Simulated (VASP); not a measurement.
# YTe (Imm2) in VASP: single point with PBEsol

Aim: the single point of YTe with PBEsol.

All numbers are computed with VASP 6.6.1; they aren't measurements. Logs are shortened: lines on timing, memory, paths and dates and some standing lists are left out, and cuts for length are marked.

## (1) The cell of the first run

It takes space group Imm2 (No. 44, orthorhombic). The conventional cell has a = 4.792 Å, b = 4.792 Å, c = 6.776 Å, α = 90.00°, β = 90.00°, γ = 90.00°. Within 3.8 Å of Y (site symmetry mm2) lie 4 Te at 2.92 to 2.95 Å. Te (site symmetry mm2) has 4 Y at 2.92 to 2.95 Å within 3.8 Å.

## (2) Single point, PBEsol (atom 1 (Y) moved 0.02 Å along y)

INCAR

```
SYSTEM = YTe
ALGO = Normal
EDIFF = 1E-6
ENCUT = 520
GGA = PS
ISIF = 2
ISMEAR = 0
LASPH = .True.
LCHARG = .False.
LREAL = .False.
LWAVE = .False.
NBANDS = 16
NELM = 100
PREC = Accurate
SIGMA = 0.05
```

KPOINTS

```
k-points
0
Gamma
  8 8 8
  0 0 0
```

POSCAR

```
YTe
1.0
    0.0000000000      3.3881134005      3.3881134005
    3.3881134005      0.0000000000      3.3881134005
    3.3881134005      3.3881134005      0.0000000000
Y Te
1 1
Direct
    0.0029514951     -0.0029514951      0.0029514951
    0.2500000000      0.2500000000      0.2500000000
```

Potentials or basis: VASP PAW PBE potentials, release 64 (Y_sv, Te).

Started as:

```bash
$ cat potpaw_PBE.64/Y_sv/POTCAR potpaw_PBE.64/Te/POTCAR > POTCAR
$ mpirun -np 1 vasp_std > vasp.out
```

OUTCAR:

```text
SYSTEM = YTe
   EDIFF = 1E-6
   ENCUT = 520
   GGA = PS
   ISIF = 2
   ISMEAR = 0
   LASPH = .True.
   LREAL = .False.
   NELM = 100
   PREC = Accurate

 ion  position               nearest neighbor table
   1  0.003  0.997  0.003-   2 2.92   2 2.92   2 2.95   2 2.95
   2  0.250  0.250  0.250-   1 2.92   1 2.92   1 2.95   1 2.95

  LATTYP: Found a face centered cubic cell.
 ALAT       =     6.7762268010

  Lattice vectors:

 A1 = (   0.0000000000,   3.3881134005,   3.3881134005)
 A2 = (   3.3881134005,   0.0000000000,   3.3881134005)
 A3 = (   3.3881134005,   3.3881134005,   0.0000000000)

Analysis of symmetry for initial positions (statically):
=====================================================================
 Subroutine PRICEL returns:
 Original cell was already a primitive cell.

 Routine SETGRP: Setting up the symmetry group for a
 face centered cubic supercell.

 Subroutine GETGRP returns: Found  4 space group operations
 (whereof  4 operations were pure point group operations)
 out of a pool of 48 trial point group operations.

The static configuration has the point symmetry C_2v.

Analysis of symmetry for dynamics (positions and initial velocities):
=====================================================================
 Subroutine PRICEL returns:
 Original cell was already a primitive cell.

 Routine SETGRP: Setting up the symmetry group for a
 face centered cubic supercell.

 Subroutine GETGRP returns: Found  4 space group operations
 (whereof  4 operations were pure point group operations)
 out of a pool of 48 trial point group operations.

The dynamic configuration has the point symmetry C_2v.

 Subroutine INISYM returns: Found  4 space group operations
 (whereof  4 operations are pure point group operations),
 and found     1 'primitive' translations

----------------------------------------------------------------------------------------

                                     Primitive cell

  volume of cell :      77.7864

  direct lattice vectors                    reciprocal lattice vectors
     0.000000000  3.388113400  3.388113400    -0.147574754  0.147574754  0.147574754
     3.388113400  0.000000000  3.388113400     0.147574754 -0.147574754  0.147574754
     3.388113400  3.388113400  0.000000000     0.147574754  0.147574754 -0.147574754
[... 74 lines left out ...]
 SYSTEM =  YTe
   PREC   = accura    normal or accurate (medium, high low for compatibility)
   ISTART =      0    job   : 0-new  1-cont  2-samecut
   ICHARG =      2    charge: 1-file 2-atom 10-const
   ISPIN  =      1    spin polarized calculation?
   LNONCOLLINEAR =      F non collinear calculations
   LSORBIT =      F    spin-orbit coupling
   LASPH  =      T    aspherical Exc in radial PAW
   ENCUT  =  520.0 eV  38.22 Ry    6.18 a.u.   8.91  8.91  8.91*2*pi/ulx,y,z
   NELM   =    100;   NELMIN=  2; NELMDL= -5     # of ELM steps
   EDIFF  = 0.1E-05   stopping-criterion for ELM
   LREAL  =      F    real-space projection
   EDIFFG = 0.1E-04   stopping-criterion for IOM
   NSW    =      0    number of steps for IOM
   IBRION =     -1    ionic relax: 0-MD 1-quasi-New 2-CG
   NFREE  =      0    steps in history (QN), initial steepest desc. (CG)
   ISIF   =      2    stress and relaxation
   ISYM   =      2    0-nonsym 1-usesym 2-fastsym
   POTIM  = 0.5000    time-step for ionic-motion
   TEBEG  =    0.0;   TEEND  =   0.0 temperature during run
   PSTRESS=    0.0 pullay stress
   NELECT =      17.0000    total number of electrons
   NUPDOWN=      -1.0000    fix difference up-down
   EMIN   =  10.00;   EMAX   =-10.00  energy-range for DOS
   EFERMI =   0.00;   METHOD = LEGACY
   ISMEAR =     0;   SIGMA  =   0.05  broadening in eV -4-tet -1-fermi 0-gaus
   EFERMI_NEDOS =   21; number of points for ismear=-14 and -15
   IALGO  =     38    algorithm
   IMIX   =      4    mixing-type and parameters
     AMIX     =   0.40;   BMIX     =  1.00
     AMIX_MAG =   1.60;   BMIX_MAG =  1.00
  volume/ion in A,a.u.               =      38.89       262.46
  Fermi-wavevector in a.u.,A,eV,Ry     =   0.986105  1.863468 13.230349  0.972403
  Thomas-Fermi vector in A             =   2.117461
   LORBIT       =      0    0 simple, 1 ext, 2 COOP (PROOUT), +10 PAW based schemes
   GGA     = PS    functional components
   LHFCALC =     F    Hartree Fock is set to
   AEXX    =    0.0000 exact exchange contribution
   IVDW    =     0    specifies the selected vdW correction
   LEPSILON=     F    determine dielectric tensor
   LRPA    =     F    only Hartree local field effects (RPA)
 non-spin polarized calculation
 Gauss-broadening in eV      SIGMA  =   0.05
  energy-cutoff  :      520.00
  volume of cell :       77.79
 maximum number of plane-waves:      2120
   NGX = 17   NGY = 17   NGZ = 17

 number of electron      17.0000000 magnetization

 Free energy of the ion-electron system (eV)
  ---------------------------------------------------
  ext. energy  EPLUGINS =         0.00000000
  ---------------------------------------------------
  free energy    TOTEN  =       -12.05007635 eV

  energy without entropy =      -12.04884114  energy(sigma->0) =      -12.04945875

 E-fermi :   4.1281     XC(G=0):  -8.5015

 val. band max:        4.1193879106   @ k =   0.2500   0.1250  -0.3750
 cond. band min:       4.1636921621   @ k =   0.0000   0.0000   0.0000
 fundamental gap:      0.0443042515
 Fermi energy:         4.1281364809

 k-point     1 :       0.0000    0.0000    0.0000
  band No.  band energies     occupation
      1     -39.7361      2.00000
      2     -19.7643      2.00000
      3     -19.7629      2.00000
      4     -19.7617      2.00000
      5      -8.2911      2.00000
      6       0.3666      2.00000
[... 433 lines left out ...]
      3     -19.7761      2.00000
      4     -19.7700      2.00000
      5      -7.8852      2.00000
      6      -0.4786      2.00000
[... 8 lines left out ...]
     15       9.4883      0.00000
     16      10.4442      0.00000

 [... further k-points ...]
[... 5 lines left out ...]
  --------------------------------------------------------------------------------------
  -------------------------------------------------------------------------------------
  Total        0.0039453      0.0007727      0.0039453      0.0000000     -0.0000000      0.2024837
  in kB        0.0812609      0.0159161      0.0812609      0.0000000     -0.0000000      4.1705843
  external PRESSURE =       0.0594793 kB  Pullay stress =       0.0000000 kB

 VOLUME and BASIS-vectors are now :
 -----------------------------------------------------------------------------
  energy-cutoff  :      520.00
  volume of cell :       77.79
      direct lattice vectors                 reciprocal lattice vectors
     0.000000000  3.388113400  3.388113400    -0.147574754  0.147574754  0.147574754
     3.388113400  0.000000000  3.388113400     0.147574754 -0.147574754  0.147574754
     3.388113400  3.388113400  0.000000000     0.147574754  0.147574754 -0.147574754

 POSITION                                       TOTAL-FORCE (eV/Angst)
 -----------------------------------------------------------------------------------
      3.38811      0.02000      3.38811         0.000000     -0.118451      0.000000
      1.69406      1.69406      1.69406         0.000000      0.118451      0.000000
 -----------------------------------------------------------------------------------
    total drift:                                0.000000     -0.000005      0.000000

  FREE ENERGIE OF THE ION-ELECTRON SYSTEM (eV)
  ---------------------------------------------------
  free  energy   TOTEN  =       -12.0500763512 eV

  energy  without entropy=      -12.0488411423  energy(sigma->0) =      -12.04945875
```

Run time: 6.1 min. Hardware: 1 thread of AMD EPYC 7R13 (Zen 3), shared host; peak memory 0.27 GiB.

Results:

```
Free energy            : -12.0501 eV
Pressure               : 0.0 GPa
Largest force          : 0.118 eV/Å
Band gap on the k mesh : zero (an odd number of electrons rules out a gap without spin polarisation)
```

Forces on the atoms (eV/Å):
```
Y    0.000 -0.118  0.000
Te   0.000  0.118  0.000
```

Levels at points of the mesh, in eV from the Fermi level:
```tsv
k point	band 6	band 7	band 8	band 9	band 10	band 11	band 12	band 13
(0.00, 0.00, 0.00)	-3.76	-3.75	-3.73	0.04	0.81	0.81	3.73	3.80
(0.50, 0.00, 0.00)	-4.72	-3.56	-3.55	0.76	1.02	1.06	2.17	2.26
(0.00, 0.50, 0.00)	-4.72	-3.54	-3.53	0.71	1.01	1.05	2.18	2.22
(0.50, 0.50, 0.00)	-4.92	-3.33	-3.33	-0.70	0.56	1.58	1.65	1.66
(0.50, 0.00, 0.50)	-4.92	-3.34	-3.32	-0.70	0.56	1.58	1.65	1.66
```

Caveat: the cell differs from its parent crystal (atom 1 (Y) moved 0.02 Å along y); the PAW data sets were made with another functional, which shifts forces and pressure a little; spin-orbit coupling is left out, which moves the levels of the heavy elements.
